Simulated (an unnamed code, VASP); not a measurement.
# Cross-check of Te2Pd between VASP and the unnamed code, part 2 of 2

Aim: how closely do two programs agree when they are given the same cell, functional and k mesh? The cell is taken from a series of runs on this material, whose earlier steps may have relaxed, scaled, displaced or heated it; both programs get it as it stands.

VASP 6.6.1 and the unnamed code.

So far: The structure; VASP: zone-centre phonons, PBEsol.

### Step 3. The unnamed code: zone-centre phonons, PBEsol

Level of this step: the unnamed code beside VASP: Kohn-Sham DFT, plane waves, PBEsol (unnamed code).

The unnamed code runs on its PAW soft_1 files.

The same cell, functional and mesh now go to the unnamed code, which takes its cutoff from its data sets.

The input, input.yaml:

```yaml
crystal:
  lattice:
    - [4.0040077683, 0.0, 0.0]
    - [-2.0020038841, 3.4332400439, 0.0]
    - [0.0, 0.0, 30.424]
  atoms:
    - { symbol: Pd, position: [0.0, 0.0, 0.328687878] }
    - { symbol: Te, position: [0.3344456707, 0.6688913414, 0.3732040633] }
    - { symbol: Te, position: [0.6655543293, 0.3311086586, 0.2841716927] }
  periodic: [true, true, false]
kpoints:
  mp_grid: { grid: [12, 12, 1] }
hamiltonian:
  xc: pbesol
  pseudopotentials: { kind: paw, paw: { folder: soft_1 }, xc_functional: pbe }
scf:
  occupations: { method: fixed }
output:
  eigenvalues: true
phonons:
  method: dfpt
```

Run with:

```console
> dft run input.yaml --threads 4 --pin off --max-ram 16384MiB --backend cpu --events-out ev --progress --plain --runs-dir out
```

Numbers of over 12 decimals in the logs are rounded to 6 here.

The log of the run:

```text
Warning: crystal.symmetry: narrowed to the stabiliser of the run's FFT grids — unitary ops 4 → 2. A phonons.method: dfpt run fills in the rows of the dynamical matrix that it does not solve by its symmetry operations, which is exact only for operations that map its FFT grids onto themselves: filled in by any other, the frequencies could depend on the order in which like atoms are typed, or, by more than the grids' own error, on where the crystal sits among the grids' points. Excluded: 2 operations. The run can therefore solve more perturbations, solve them on more k-points, or both, and cost more. [rest of the remark cut]
Engine: dft, x86_64-unknown-linux-gnu
Pseudopotentials: kind: paw
Pseudopotential: Pd, paw, valence charge 18, recommended cutoff 420 eV (normal), soft_1/Pd.paw
Pseudopotential: Te, paw, valence charge 16, recommended cutoff 420 eV (normal), soft_1/Te.paw
Functional definition: PBEsol
  exchange = pbesol_x
  correlation = pbesol_c
Crystal: 3 atoms, lattice volume = 418.230 Å³
Basis set: ecut = 420 eV, 8253 PW (Γ), exchange–correlation on 54×54×432 points (8 copies of the dense FFT grid, shifted against one another)
Bands: 30, of which v1, the nominal top of the filled ones, is band 25 counted from 1 (24 counted from 0)
Symmetry: 4 space group operations
k-points: 43 of 144 (irreducible under 2 space group operations, time reversal used)
Non-local potential: Pd, projectors of the file, l = 0: 2, l = 1: 2, l = 2: 2, l = 3: 1
Non-local potential: Te, projectors of the file, l = 0: 2, l = 1: 2, l = 2: 2, l = 3: 1
PAW form: soft (Blöchl's): semilocal exchange-correlation on the pseudo side does not see the compensation charge
PAW frozen core: Pd, regenerated for the run's functional, and the local potential with it (the file was generated under x = pbe(κ = 0.804, μ = 0.219515), c = pbe(β = 0.066725))
PAW frozen core: Te, regenerated for the run's functional, and the local potential with it (the file was generated under x = pbe(κ = 0.804, μ = 0.219515), c = pbe(β = 0.066725))
PAW one-centre angular grid: Pd, 590 points (default); XC on 64 Gauss nodes
PAW one-centre angular grid: Te, 590 points (default); XC on 64 Gauss nodes
Initial density: superposition of atomic densities (neutral atoms: chi_scale 0, normalization atom)
Initial wavefunctions: pseudopotential atomic-orbital guess
Functional: x = pbesol(κ = 0.804, μ = 0.123457), c = pbesol(β = 0.046)
SCF iter   1: F=—  HF=-20714.161826 eV  |F-HF|=—  |Δ(HF+E_count)|=         —  Δρ=6.42e-2  dr2=2.60e1  ethr=3.10e-3  ⟨swp⟩=6.7  Hψ=6193  notcnv=0  defer=128
preconditioner: auto → Resta (q_TF=auto, 1.915 Å⁻¹)  ε∞=2.1  [insulator: Δε(μ)=1.184 eV  Ē_g=7.995 eV  n_scr=48 (ndim 8)  ℏωp=8.5 eV  f_vac=0.775  ε∞_Penn≈2.1  vacuum switching on, ρ_ref=4.6e-3 e/Å³]
SCF iter   2: F=—  HF=-20716.497747 eV  |F-HF|=—  |Δ(HF+E_count)|=    2.34e0  Δρ=6.61e-2  dr2=2.76e1  ethr=3.10e-3  ⟨swp⟩=5.7  Hψ=5117  notcnv=0  defer=129
SCF iter   3: F=—  HF=-20710.700608 eV  |F-HF|=—  |Δ(HF+E_count)|=    5.80e0  Δρ=1.20e-2  dr2=9.48e-1  ethr=3.10e-3  ⟨swp⟩=4.2  Hψ=3783  notcnv=0  defer=129
SCF iter   4: F=—  HF=-20710.613681 eV  |F-HF|=—  |Δ(HF+E_count)|=   8.69e-2  Δρ=9.28e-3  dr2=5.47e-1  ethr=1.90e-3  ⟨swp⟩=3.9  Hψ=2716  notcnv=0  defer=129
SCF iter   5: F=—  HF=-20710.550736 eV  |F-HF|=—  |Δ(HF+E_count)|=   6.29e-2  Δρ=3.49e-3  dr2=8.09e-2  ethr=1.09e-3  ⟨swp⟩=2.0  Hψ=2046  notcnv=0  defer=127
SCF iter   6: F=—  HF=-20710.537780 eV  |F-HF|=—  |Δ(HF+E_count)|=   1.30e-2  Δρ=1.63e-3  dr2=1.94e-2  ethr=1.62e-4  ⟨swp⟩=2.0  Hψ=1819  notcnv=0  defer=129
SCF iter   7: F=—  HF=-20710.535170 eV  |F-HF|=—  |Δ(HF+E_count)|=   2.61e-3  Δρ=3.86e-4  dr2=1.27e-3  ethr=3.88e-5  ⟨swp⟩=2.7  Hψ=1837  notcnv=0  defer=129
SCF iter   8: F=—  HF=-20710.534849 eV  |F-HF|=—  |Δ(HF+E_count)|=   3.21e-4  Δρ=1.90e-4  dr2=2.49e-4  ethr=2.54e-6  ⟨swp⟩=2.7  Hψ=2097  notcnv=0  defer=129
SCF iter   9: F=—  HF=-20710.534808 eV  |F-HF|=—  |Δ(HF+E_count)|=   4.12e-5  Δρ=3.61e-5  dr2=7.06e-6  ethr=4.98e-7  ⟨swp⟩=2.9  Hψ=2149  notcnv=0  defer=129
SCF iter  10: F=—  HF=-20710.534811 eV  |F-HF|=—  |Δ(HF+E_count)|=   3.56e-6  Δρ=1.05e-5  dr2=5.63e-7  ethr=1.41e-8  ⟨swp⟩=3.1  Hψ=2736  notcnv=0  defer=129
SCF iter  11: F=—  HF=-20710.534887 eV  |F-HF|=—  |Δ(HF+E_count)|=   7.59e-5  Δρ=1.94e-6  dr2=3.91e-8  ethr=1.13e-9  ⟨swp⟩=4.0  Hψ=3140  notcnv=0  defer=128
SCF iter  12: F=—  HF=-20710.534887 eV  |F-HF|=—  |Δ(HF+E_count)|=   3.92e-9  Δρ=6.33e-7  dr2=1.63e-9  ethr=7.82e-11  ⟨swp⟩=3.9  Hψ=2693  notcnv=0  defer=128
SCF iter  13: F=-20710.534887 eV  HF=-20710.534887 eV  |F-HF|=1.56e-10  |Δ(HF+E_count)|=  3.38e-10  Δρ=1.30e-7  dr2=3.53e-11  ethr=1.00e-12  ⟨swp⟩=30.5  Hψ=16050  notcnv=0
SCF 1 converged in 13 iterations: F = -20710.534887 eV  dr2 = 3.53e-11
  greatest PAW one-centre occupation: 0.999 electrons in one spin orbital (limit 2), on the Pd atom at site 0 (counted from 0), in its partial waves of l = 0
DFPT response loops at Γ: preconditioner auto → none (the input reference at scf.mixing.eps_inf says where Resta's filter doesn't serve); β = 0.50; Broyden in place of MSR1
SCF converged after 13 iterations
Free energy (F): -20710.534887 eV
Harris-Foulkes:  -20710.534887 eV  (|F-HF|=1.56e-10)
Internal energy: -20710.534887 eV  (E = F + TS)
E sigma→0 (E₀):  -20710.534887 eV
Fermi energy:    -4.595472 eV
--- Per-component energies (eV) ---
  E_band       = -1554.666167
  E_kinetic    = 793.026980
  E_local      = -108210.763664  (includes V_loc(G=0)·N_el)
  E_nonlocal   = 507.213108
  E_hartree    = 53475.588599
  E_xc         = -381.061979
  E_vxc        = -378.941370  (∫ρ·V_xc dr)
  E_paw        = -12930.774284  (= ΣΔE_a)
  E_vpaw       = -1216.378054  (= ΣTr[D̂ρ^β])
  E_aug_tail   = 0.000385  (compensation charges beyond the density's cutoff)
  E_ewald      = 46035.183821
  E_core_change = 1.052148  (= ΣΔE_core)
  E_smearing   = -0.000000  (= −TS)
  E_closure    = 0.000000  (closes the sum)
  Σ components = -20710.534887   (vs F -20710.534887, Δ=0.00e0)
--- Band table (eV; the first three rows and the last of 43) ---
  k-point 0: bands = [... 21 lower, -6.6482, -5.3446, -4.6784, -4.5955, -2.8845, -2.8776, -0.6804 (-0.6814°), -0.6617, ... 1 higher]
  k-point 1: bands = [... 21 lower, -6.7210, -5.2326, -4.9496, -4.7876, -3.3309, -2.9558, -0.5294 (-0.5308°), -0.4136, ... 1 higher]
  k-point 2: bands = [... 21 lower, -6.9625, -5.6686, -5.1186, -4.9301, -4.1463, -3.0670, -0.2345 (-0.2361°), -0.1205, ... 1 higher]
  k-point 42: bands = [... 21 lower, -7.9030, -7.1742, -6.9038, -5.9062, -4.3215, -3.5534, 0.5583 (0.5583°), 0.7188, ... 1 higher]
  ° read free of the cell's end (the report's vacuum.weakly_bound_levels)
--- Phonons (Γ-DFPT): 9 representative perturbations + reference, on 43 of 144 k-points (Σ response iterations 36) ---
  ASR residual: 2.073e-4 → 0.000e0 eV/Å²; symmetrization residual: 4.591e-5 eV/Å²
  The last average, over the group as it would stand without the narrowing to the FFT grids, took up to 6.024e-6 eV/Å² of the zone centre's force constants
  ASR residual per site (eV/Å²): 6.04e-5 2.07e-4 1.96e-4
  Γ frequencies (cm⁻¹): 0.00 0.00 0.00 121.11 121.99 141.09 197.90 198.88 203.50
  non-analytic LO–TO correction: not included (Born effective charges unavailable; polar crystals: no LO–TO splitting at Γ)
```

It took 52 s on 4 threads of AMD EPYC 9R45 (Zen 5), shared host; peak memory 2 GiB.

Reading the cycles: dr2 is the Hartree energy of the density residual (eV), the measure of convergence; HF is the Harris–Foulkes estimate of the energy, which meets the free energy F at convergence.

### Step 4. Differences

Known differences besides the potentials themselves: fixed occupations in the unnamed code, narrow Gaussian smearing in VASP; the unnamed code cuts the interaction across the vacuum, VASP repeats the sheet without a dipole correction; the data sets hold 50 valence electrons in the unnamed code (on its PAW soft_1 files) and 22 in VASP; the cutoff is 420 eV in the unnamed code and 500 eV in VASP; the unnamed code makes its cores anew for this functional, VASP keeps those of its PBE data sets. Total energies have different zeros and are not compared.

Both answers:

| quantity | unnamed code | VASP | difference |
| --- | --- | --- | --- |
| optical mode 1 (cm⁻¹) | 121.1 | 121.0 | +0.08 % |
| optical mode 2 (cm⁻¹) | 122.0 | 121.9 | +0.10 % |
| optical mode 3 (cm⁻¹) | 141.1 | 141.4 | -0.20 % |
| optical mode 4 (cm⁻¹) | 197.9 | 197.7 | +0.10 % |
| optical mode 5 (cm⁻¹) | 198.9 | 198.5 | +0.17 % |
| optical mode 6 (cm⁻¹) | 203.5 | 203.4 | +0.04 % |

Modes are paired by rising frequency, not by their patterns, so a pair may set unlike modes beside each other; they are those without the splitting of longitudinal modes. Where the cell holds vacuum, a pressure given here is an average over it and none of the material.

### Step 5. What came out

```yaml
r_m_s_difference_of_the_optical_zone_centre_modes_each_program_s_sorted_by_frequency_zone_centre_phonons_pbesol: 0.21 cm⁻¹
```

What this shows: The r.m.s. difference of the optical zone-centre modes, each program's sorted by frequency is 0.21 cm⁻¹ (zone-centre phonons, PBEsol). The data sets hold unlike numbers of valence electrons (50 in the unnamed code and 22 in VASP), so part of the differences may come from the potentials. Such differences can come from data sets, numerical settings and the points named under the comparisons, not from the functional's error against experiment.

[Lines on the potential files, build, host, timing and source positions are cut from VASP's logs without a mark.]

[Logs are printed without paths, hosts, clocks, repeated set-up lines and the standing remarks that a program may print on its own settings, such as how far it seeks lower states.]

[Hosts, paths, dates, database ids (printed as entryN), source tags and the programs' standing remarks are cut or masked in the printed files.]

[VASP runs that did not converge can be left out without a line of their own.]
